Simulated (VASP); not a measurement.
A cell of Be$_{2}$C (antifluorite) near equilibrium:

```
CELL_PARAMETERS angstrom
      0.00000     2.15853     2.15853
      2.15853     0.00000     2.15853
      2.15853     2.15853     0.00000
ATOMIC_POSITIONS crystal
  Be 0.25000 0.25000 0.25000
  Be 0.75000 0.75000 0.75000
  C  0.00000 0.00000 0.00000
```

Calculation: PBEsol GGA, VASP's PBE PAW potentials (set 64) (plane waves; VASP 6.6.1).

```json
[
 {"run": "as it is", "ΔE (meV/atom)": "0.0", "σxx": "-0.34", "σyy": "-0.34", "σzz": "-0.34", "largest shear component, with its sign (GPa)": "0.00", "gap (eV)": "1.06"},
 {"run": "after one change", "ΔE (meV/atom)": "67.2", "σxx": "30.61", "σyy": "30.61", "σzz": "30.61", "largest shear component, with its sign (GPa)": "0.00", "gap (eV)": "1.11"}
]
```
Stress is in GPa, positive when the cell is compressed; gaps are those on the k-mesh, and 0.00 means metallic.

Problem. Name the change that produced these shifts.
A) uniaxial strain of -2.0 % along x
B) uniaxial strain of -4.0 % along x
C) uniaxial strain of +3.0 % along y
D) isotropic strain of -4.0 %

Solution. D, isotropic strain of -4.0 %

The compound is Be2C in the antifluorite structure.
